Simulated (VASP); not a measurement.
Consider the following.

```yaml
crystal:
  lattice:
    - [0.00000, 2.91477, 2.91477]
    - [2.91477, 0.00000, 2.91477]
    - [2.91477, 2.91477, 0.00000]
  atoms:
    - { symbol: Ag, position: [0.00000, 0.00000, 0.00000] }
    - { symbol: Br, position: [0.50000, 0.50000, 0.50000] }
```

All values below come from PBE GGA, VASP's PBE PAW potentials (set 64) (plane waves; VASP). Settings: 400 eV cut-off, 8×8×8 Γ-centred mesh, Gaussian smearing of 0.010 eV, potentials Ag Br.

The dielectric response may not be converged in the k-mesh; for small gaps it tends to come out too large.

The job: AgBr (rock salt), 2 atoms, PBE, DFPT for ε and Born charges (no phonon modes), 400 eV, 8×8×8 Γ-centred mesh. Roughly how much core time does it take on a busy server core?

About 2 core-minutes (one run on a shared machine, a rough figure). It had 29 irreducible k-points, 13 bands, up to 934 plane waves and 105 electronic steps.

The compound is AgBr in the rock salt structure. It was relaxed first.
